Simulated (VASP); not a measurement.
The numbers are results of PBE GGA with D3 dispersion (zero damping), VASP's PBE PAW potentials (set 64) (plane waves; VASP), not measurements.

The input files of a VASP run:

File KPOINTS:
```
k-points along high-symmetry lines
15
Line-mode
Reciprocal
  0.000000   0.000000   0.000000 ! GAMMA
  0.000000   0.500000   0.000000 ! X

  0.000000   0.500000   0.000000 ! X
  0.500000   0.500000   0.000000 ! M

  0.500000   0.500000   0.000000 ! M
  0.000000   0.000000   0.000000 ! GAMMA

  0.000000   0.000000   0.000000 ! GAMMA
  0.500000   0.500000   0.500000 ! R

  0.500000   0.500000   0.500000 ! R
  0.000000   0.500000   0.000000 ! X

  0.500000   0.500000   0.500000 ! R
  0.500000   0.500000   0.000000 ! M
```

**POSCAR**
```
Cu3Au
1
    3.7223133254     0.0000000000    -0.0000000000
    0.0000000000     3.7223133254     0.0000000000
   -0.0000000000     0.0000000000     3.7223133254
Cu Au
3 1
Direct
  0.0000000000   0.5000000000   0.5000000000
  0.5000000000   0.0000000000   0.5000000000
  0.5000000000   0.5000000000   0.0000000000
  0.0000000000   0.0000000000   0.0000000000
```

INCAR:
```
EDIFF  =  1E-7
IVDW  =  11   # D3, zero damping
ALGO  =  Normal   # blocked Davidson
NELM  =  100   # most electronic steps
LCHARG  =  .FALSE.
LMAXMIX  =  6   # l cut-off of mixed one-centre charges
ICHARG  =  11   # fixed density
ISMEAR  =  0   # Gaussian
PREC  =  Accurate
LORBIT  =  11
LASPH  =  .TRUE.
LREAL  =  .FALSE.   # projection in real space or not
ENCUT  =  520
GGA  =  PE   # PBE
SYSTEM  =  Cu3Au
LWAVE  =  .FALSE.
SIGMA  =  0.05
```

POTCAR, in this order: Cu Au (PBE.64 set). Program: vasp_std. Read from the step before: CHGCAR.

The run wrote:

OSZICAR:
```
       N       E                     dE             d eps       ncg     rms          rms(c)
DAV:   1     0.354665631989E+03    0.35467E+03   -0.21165E+04  4872   0.282E+03
DAV:   2     0.198729750206E+02   -0.33479E+03   -0.32528E+03  4714   0.449E+02
DAV:   3    -0.117872136191E+02   -0.31660E+02   -0.30338E+02  5516   0.176E+02
DAV:   4    -0.126358263979E+02   -0.84861E+00   -0.84525E+00  6116   0.317E+01
DAV:   5    -0.126502653816E+02   -0.14439E-01   -0.14436E-01  6664   0.322E+00
DAV:   6    -0.126505840190E+02   -0.31864E-03   -0.31863E-03  6732   0.434E-01
DAV:   7    -0.126505902512E+02   -0.62322E-05   -0.62316E-05  6832   0.567E-02
DAV:   8    -0.126505903619E+02   -0.11064E-06   -0.11058E-06  4508   0.746E-03
DAV:   9    -0.126505903629E+02   -0.10195E-08   -0.22226E-08  3010   0.161E-03
   1 F= -.15226725E+02 E0= -.15224687E+02  d E =-.407577E-02
```

File OUTCAR:
```
 val. band max:        8.1397336971   @ k =   0.5000   0.5000   0.1429

 cond. band min:       8.1462200469   @ k =   0.5000   0.5000   0.1071



 k-point     1 :       0.0000    0.0000    0.0000
  band No.  band energies     occupation
      1      -1.2604      2.00000
      2       2.0008      2.00000
      3       2.0008      2.00000
      4       2.8499      2.00000
      5       2.8499      2.00000
      6       2.8499      2.00000
      7       3.8847      2.00000
      8       5.3700      2.00000
      9       5.3700      2.00000
     10       5.3700      2.00000
     11       6.2521      2.00000
     12       6.2521      2.00000
     13       6.8550      2.00000
     14       6.8988      2.00000
     15       6.8988      2.00000
     16       7.0068      2.00000
     17       7.0068      2.00000
     18       7.0068      2.00000
     19       7.1583      2.00000
     20       7.1583      2.00000
     21       7.1583      2.00000
     22       9.7980      0.00000
     23       9.7980      0.00000
     24       9.7980      0.00000
     25      14.6734      0.00000
     26      16.2727      0.00000

 k-point     2 :       0.0000    0.0357    0.0000
  band No.  band energies     occupation
      1      -1.2447      2.00000
      2       2.0068      2.00000
      3       2.0088      2.00000
      4       2.8532      2.00000
      5       2.8538      2.00000
      6       2.8538      2.00000
      7       3.8886      2.00000
      8       5.3657      2.00000
      9       5.3732      2.00000
     10       5.3732      2.00000
     11       6.2468      2.00000
     12       6.2540      2.00000
     13       6.8510      2.00000
     14       6.8919      2.00000
     15       6.8945      2.00000
     16       6.9891      2.00000
     17       6.9891      2.00000
     18       7.0068      2.00000
     19       7.1303      2.00000
     20       7.1303      2.00000
     21       7.1582      2.00000
     22       9.6976      0.00000
     23       9.8511      0.00000
...
```

The density is held fixed in this step, so its total energy and stress have no physical meaning. Unless said otherwise, spin-orbit coupling is left out, though it shifts the bands of the heavy elements here.

The compound is Cu3Au in the L1_2 structure. It was relaxed first.
